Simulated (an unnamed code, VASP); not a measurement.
# Cross-check of CrTe2 between VASP and the unnamed code

One calculation is typed for both programs; each brings its own data sets. How far apart do they land? The structure shown is the end of the unnamed-code relaxation below.

Main program and level: unnamed code; plane waves, with VASP 6.6.1 beside it; PBEsol.

## (1) The structure

The cell holds 3 atoms: 1 Cr and 2 Te. Cell: a = 3.414 Å, b = 3.414 Å, c = 31.000 Å, α = 90.0°, β = 90.0°, γ = 120.0°. It derives from CrTe2. Vacuum lies along c. The height across the vacuum is the one that the program set for its solve, not the one typed.

## (2) the unnamed code: relaxation, PBEsol

The unnamed code runs on its PAW soft_1 files.

This run makes the geometry at which the two programs are then compared.

input.yaml

```yaml
crystal:
  lattice:
    - [3.43, 0.0, 0.0]
    - [-1.715, 2.97047, 0.0]
    - [0.0, 0.0, 20.0]
  atoms:
    - { symbol: Cr, position: [0.333333, 0.666667, 0.5] }
    - { symbol: Te, position: [0.666667, 0.333333, 0.59] }
    - { symbol: Te, position: [0.666667, 0.333333, 0.41] }
  periodic: [true, true, false]
kpoints:
  mp_grid: { grid: [6, 6, 1] }
hamiltonian:
  xc: pbesol
  pseudopotentials: { kind: paw, paw: { folder: soft_1 }, xc_functional: pbe }
scf:
  occupations: { method: gaussian, width: 0.1 }
output:
  forces: true
  stress: true
  eigenvalues: true
relax:
  adjacent_minimum: "off"
  f_tol: 0.05
  max_steps: 80
  cell: { stress_2d_tol: 0.02 }
```

Command:

```console
$ dft run input.yaml --threads 8 --pin off --max-ram 16384MiB --backend cpu --events-out ev --progress --plain --runs-dir out
```

Numbers of over 12 decimals in the logs are rounded to 6 here.

The program printed:

```text
Warning: crystal.periodic: the lattice vector that does not repeat stood 0.000° off the slab's normal, 20.000 Å along it as the deck builds it. The run solves the slab on a vector along the normal, 31.000 Å long, with every atom where it was (on the deck's vector they left 16.40 Å outside them, and the widest stretch free of ions among them is 1.80 Å). A fractional position that the run reports is one of the run's ce [...]
Warning: the atoms were moved onto the symmetric positions of the space group found under crystal.symmetry.tolerance 1.0e-5 (fractional; no operation is sought that the atoms, as they stand in a round, miss by more than twice it, and no atom is moved by as much as it), and the run uses the moved positions. Before a round's move an operation carried an atom to 4.57e-6 Å from where it should land, the largest such dist [...]
[...]
SCF iter   2: F=—  HF=-17152.628169 eV  |F-HF|=—  |Δ(HF+E_count)|=   1.92e-3  Δρ=2.48e-3  dr2=3.02e-2  ethr=6.29e-6  ⟨swp⟩=2.9  Hψ=413  notcnv=0  recentre
SCF iter   3: F=—  HF=-17152.626051 eV  |F-HF|=—  |Δ(HF+E_count)|=   2.12e-3  Δρ=3.15e-4  dr2=4.14e-4  ethr=6.29e-6  ⟨swp⟩=3.0  Hψ=399  notcnv=0
SCF iter   4: F=—  HF=-17152.626003 eV  |F-HF|=—  |Δ(HF+E_count)|=   4.76e-5  Δρ=1.22e-4  dr2=2.77e-5  ethr=9.00e-7  ⟨swp⟩=2.6  Hψ=276  notcnv=0
SCF iter   5: F=—  HF=-17152.626002 eV  |F-HF|=—  |Δ(HF+E_count)|=   1.51e-6  Δρ=4.50e-5  dr2=8.48e-6  ethr=6.01e-8  ⟨swp⟩=3.4  Hψ=419  notcnv=0
SCF iter   6: F=-17152.626001 eV  HF=-17152.626001 eV  |F-HF|=2.92e-8  |Δ(HF+E_count)|=   6.30e-7  Δρ=8.23e-6  dr2=2.44e-7  ethr=6.52e-10  ⟨swp⟩=9.9  Hψ=1266  notcnv=0
SCF 4 converged in 6 iterations: F = -17152.626001 eV  dr2 = 2.44e-7
relax step   4: F+E_penalty+E_count = -17152.62600108 eV  Δ(F+E_penalty+E_count) = -3.052e-3 eV  max|allowed force component| = 2.787e-2 eV/Å  Δτ_max = 0.0127 Å  P = -0.061 N/m  Ω = 312.933 Å³  energy of the carried Pulay correction = +1.587e-4 eV  fix = [c, alpha, beta]  reactions: c -0.000 N/m  (6 SCF iters, dr2 threshold 3.00e-7 eV, accepted)
[...]
relax step   5: F+E_penalty+E_count = -17152.62606524 eV  Δ(F+E_penalty+E_count) = -6.416e-5 eV  max|allowed force component| = 8.331e-4 eV/Å  Δτ_max = 0.0021 Å  P = +0.002 N/m  Ω = 312.860 Å³  energy of the carried Pulay correction = +1.627e-4 eV  fix = [c, alpha, beta]  reactions: c +0.000 N/m  (7 SCF iters, dr2 threshold 5.07e-9 eV, accepted)
[...]
relax step   6: F+E_penalty+E_count = -17152.62588625 eV  Δ(F+E_penalty+E_count) = +1.790e-4 eV  max|allowed force component| = 8.871e-4 eV/Å  Δτ_max = 0.0000 Å  P = +0.004 N/m  Ω = 312.860 Å³  fix = [c, alpha, beta]  reactions: c +0.000 N/m  stress off target by 4.29e-3 N/m on what of the cell is left free  SCF on the basis re-selected at this cell (its energy is not comparable with the rows above)  (8 SCF iters)
basis re-selected at this cell: Δ(F+E_penalty+E_count) = +1.790e-4 eV, ΔP = +0.003 N/m vs the last step (what re-selecting the basis moved, of the pressure what is left beyond the Pulay correction that the steps carried, after the strain that the cell walked since its last selection, with what the two solves' SCF thresholds leave and, on support functions, any second-order correction that the steps lacked; it is no m [...]
SCF converged after 8 iterations
Free energy (F): -17152.625886 eV
Harris-Foulkes:  -17152.625886 eV  (|F-HF|=5.09e-11)
Internal energy: -17152.625885 eV  (E = F + TS)
E sigma→0 (E₀):  -17152.625886 eV
Entropy (-TS):   -0.000001 eV (-0.000 meV/atom)
Fermi energy:    -4.565798 eV
--- Per-component energies (eV) ---
  E_band       = -1430.186511
  E_kinetic    = 652.514691
  E_local      = -118564.317965  (includes V_loc(G=0)·N_el)
  E_nonlocal   = 182.490713
  E_hartree    = 58858.666901
  E_xc         = -359.239430
  E_vxc        = -352.327849  (∫ρ·V_xc dr)
  E_paw        = -10380.287287  (= ΣΔE_a)
  E_vpaw       = -1065.880806  (= ΣTr[D̂ρ^β])
  E_aug_tail   = 0.000994  (compensation charges beyond the density's cutoff)
  E_ewald      = 52456.635876
  E_core_change = 0.909622  (= ΣΔE_core)
  E_smearing   = -0.000001  (= −TS)
  E_closure    = -0.000000  (closes the sum)
  Σ components = -17152.625886   (vs F -17152.625886, Δ=0.00e0)
--- Forces (eV/Å), atoms counted from 1 ---
  atom   1  Cr     0.00000000     0.00000000     0.00000000
  atom   2  Te     0.00000000    -0.00000000     0.00088710
  atom   3  Te     0.00000000    -0.00000000    -0.00088710
  max |Σ_I F_I| component: 8.79e-17 eV/Å
--- 2D stress c σ (N/m, compression-positive) ---
        0.004291      -0.000000       0.000000
        0.000000       0.004291       0.000000
        0.000000       0.000000       0.000000
  P = ½ c Tr σ = 0.0043 N/m
--- Band table (eV; the first three rows and the last of 7) ---
  k-point 0: bands = ["-75.9281", "-47.4590", "-47.3972", "-47.3972", "-41.4531", "-41.4531", "-41.4502", "-41.4502", "-41.3704", "-41.3704", "-41.3689", "-41.3689", "-41.3664", "-41.3487", "-18.1254", "-17.0723", "-10.1111", "-6.7727", "-6.0919", "-6.0919", "-5.4938", "-5.4938", "-5.2176", "-1.4753 (-1.4753°)", "-1.4753 (-1.4753°)", "-1.4547", "-1.4547", "-0.7378"]
  k-point 1: bands = ["-75.9274", "-47.4586", "-47.4062", "-47.3996", "-41.4522", "-41.4511", "-41.4455", "-41.4431", "-41.3736", "-41.3705", "-41.3703", "-41.3696", "-41.3620", "-41.3445", "-17.7131", "-16.7143", "-9.7057", "-6.9662", "-6.9299", "-5.9099", "-5.8340", "-5.7252", "-5.2705", "-3.1393", "-2.9279", "-2.3170", "-1.5727", "-0.2862"]
  k-point 2: bands = ["-75.9260", "-47.4577", "-47.4243", "-47.4045", "-41.4536", "-41.4511", "-41.4304", "-41.4289", "-41.3798", "-41.3732", "-41.3711", "-41.3706", "-41.3525", "-41.3356", "-16.6255", "-15.7750", "-9.4016", "-8.6071", "-8.5251", "-6.4354", "-6.2243", "-5.6167", "-5.4907", "-3.9021", "-3.5144", "-2.8263", "-1.7281", "0.1432"]
  k-point 6: bands = ["-75.9250", "-47.4571", "-47.4233", "-47.4228", "-41.4369", "-41.4356", "-41.4354", "-41.4323", "-41.3803", "-41.3772", "-41.3745", "-41.3705", "-41.3470", "-41.3303", "-15.4086", "-14.7288", "-9.5564", "-9.2274", "-9.2112", "-8.3508", "-7.7628", "-6.1824", "-4.8583", "-4.2733", "-3.6015", "-3.2791", "-1.6370", "-0.6172"]
  ° read free of the cell's end (the report's vacuum.weakly_bound_levels)
--- Relaxed structure (5 steps of the walk, 5 accepted, 1 SCFs on fresh bases) ---
  F+E_penalty+E_count = -17152.62588625 eV   max|allowed force component| = 8.871e-4 eV/Å   (the final SCF, on the basis selected at the relaxed cell)
  cell:  # Å, volume = 312.8596 Å³
    - [3.413725, 0, 0.0]
    - [-1.706863, 2.956373, 0.0]
    - [0.0, 0.0, 31.0]
  atoms:
    - { symbol: Cr, position: [0.333333, 0.666667, 0.322581] }
    - { symbol: Te, position: [0.666667, 0.333333, 0.377383] }
    - { symbol: Te, position: [0.666667, 0.333333, 0.267778] }
```

It took 8.1 s on 8 threads of Arm Neoverse V1, shared host; peak memory 0.73 GiB.

The column dr2 measures how far the density is from self-consistency, as an energy; F and HF (Harris–Foulkes) agree once it is small.

## (3) VASP: single point, PBEsol

The same cell, functional, mesh and smearing now go to VASP, with its own data sets.

Lines of VASP's logs that name or quote its potential files are left out.

INCAR

```
SYSTEM = CrTe2
ALGO     = Normal         ! electronic algorithm
DIPOL    = 0.5 0.5 0.323
EDIFF    = 1E-6           ! SCF threshold, eV
ENCUT    = 520            ! plane-wave cutoff, eV
GGA      = PS             ! functional
IDIPOL   = 3            
ISIF     = 2              ! what is computed and relaxed
ISMEAR   = 0              ! smearing method
LASPH    = .TRUE.         ! aspherical terms in the spheres
LCHARG   = .FALSE.        ! write CHGCAR
LDIPOL   = .TRUE.       
LREAL    = .FALSE.        ! projectors in reciprocal space
LWAVE    = .FALSE.        ! write WAVECAR
NBANDS   = 19             ! bands
NELM     = 100            ! most SCF steps
PREC     = Accurate       ! precision mode
SIGMA    = 0.1            ! smearing width, eV
```

POSCAR

```
CrTe2
1.0
    3.4137254274      0.0000000000      0.0000000000
   -1.7068627137      2.9563729416      0.0000000000
    0.0000000000      0.0000000000     31.0000000000
Cr Te
1 2
Direct
    0.3333333333      0.6666666667      0.3225806452
    0.6666666667      0.3333333333      0.3773829965
    0.6666666667      0.3333333333      0.2677782938
```

KPOINTS

```
k-points
0
G
  6 6 1
  0 0 0
```

The projector-augmented-wave data sets are Cr_pv and Te (PBE family, release 64).

Command:

```console
$ mpirun -np 1 vasp_std > vasp.out
```

The program printed:

```text
[banner, memory and clock lines left out]
POSCAR found type information on POSCAR CrTe
 POSCAR found :  2 types and       3 ions
|                                                                             |
|                                                                             |
|     You enforced a specific xc type in the INCAR file but a different       |
|     [... a line on the potential file left out ...]
|     I HOPE YOU KNOW WHAT YOU ARE DOING!                                     |
|                                                                             |

 LDA part: xc-table for (Slater+PW92), standard interpolation
 POSCAR, INCAR and KPOINTS ok, starting setup
 FFT: planning ... GRIDC
 FFT: planning ... GRID_SOFT
 FFT: planning ... GRID
 WAVECAR not read
 entering main loop
N       E                     dE             d eps       ncg     rms          rms(c)
DAV:   1     0.136814714960E+03    0.13681E+03   -0.10436E+04   338   0.911E+02
DAV:   2    -0.955366088349E+01   -0.14637E+03   -0.14414E+03   346   0.220E+02
DAV:   3    -0.190925815321E+02   -0.95389E+01   -0.94918E+01   342   0.533E+01
DAV:   4    -0.194082021392E+02   -0.31562E+00   -0.31550E+00   391   0.967E+00
DAV:   5    -0.194145151612E+02   -0.63130E-02   -0.63123E-02   387   0.131E+00    0.165E+01
DAV:   6    -0.258895224013E+02   -0.64750E+01   -0.98898E+01   287   0.595E+01    0.306E+01
DAV:   7    -0.179805563379E+02    0.79090E+01   -0.77113E+01   324   0.651E+01    0.832E+00
DAV:   8    -0.176968883861E+02    0.28367E+00   -0.26153E+00   290   0.887E+00    0.448E+00
DAV:   9    -0.175446228092E+02    0.15227E+00   -0.54411E-01   307   0.459E+00    0.242E+00
DAV:  10    -0.175243279569E+02    0.20295E-01   -0.83713E-02   295   0.175E+00    0.986E-01
DAV:  11    -0.175234612047E+02    0.86675E-03   -0.18380E-02   311   0.779E-01    0.323E-01
DAV:  12    -0.175235298626E+02   -0.68658E-04   -0.13447E-03   341   0.276E-01    0.154E-01
DAV:  13    -0.175236333673E+02   -0.10350E-03   -0.32784E-04   303   0.101E-01    0.108E-01
DAV:  14    -0.175236737917E+02   -0.40424E-04   -0.60742E-04   295   0.171E-01    0.252E-02
DAV:  15    -0.175238538817E+02   -0.18009E-03   -0.12236E-04   272   0.477E-02    0.336E-02
DAV:  16    -0.175240099957E+02   -0.15611E-03   -0.20124E-05   315   0.202E-02    0.206E-02
DAV:  17    -0.175241039809E+02   -0.93985E-04   -0.45335E-06   275   0.103E-02    0.915E-03
DAV:  18    -0.175241785009E+02   -0.74520E-04   -0.30342E-06   270   0.726E-03    0.351E-03
DAV:  19    -0.175241998914E+02   -0.21391E-04   -0.79391E-07   271   0.366E-03    0.375E-03
DAV:  20    -0.175242068752E+02   -0.69837E-05   -0.10762E-07   183   0.235E-03    0.265E-03
DAV:  21    -0.175242178791E+02   -0.11004E-04   -0.47079E-07   219   0.316E-03    0.200E-03
DAV:  22    -0.175242208898E+02   -0.30107E-05   -0.70222E-08   196   0.157E-03    0.137E-03
DAV:  23    -0.175242222549E+02   -0.13652E-05   -0.46360E-08   178   0.119E-03    0.369E-04
DAV:  24    -0.175242230591E+02   -0.80417E-06   -0.20464E-08   172   0.642E-04
   1 F= -.17524223E+02 E0= -.17524222E+02  d E =-.133219E-05
```

[end of part 1 of 2]

[Lines on the potential files, build, host, timing and source positions are cut from VASP's logs without a mark.]

[Logs are printed without paths, hosts, clocks, repeated set-up lines and the standing remarks that a program may print on its own settings, such as how far it seeks lower states.]

[Hosts, paths, dates, database ids (printed as entryN), source tags and the programs' standing remarks are cut or masked in the printed files.]

[VASP runs that did not converge can be left out without a line of their own.]
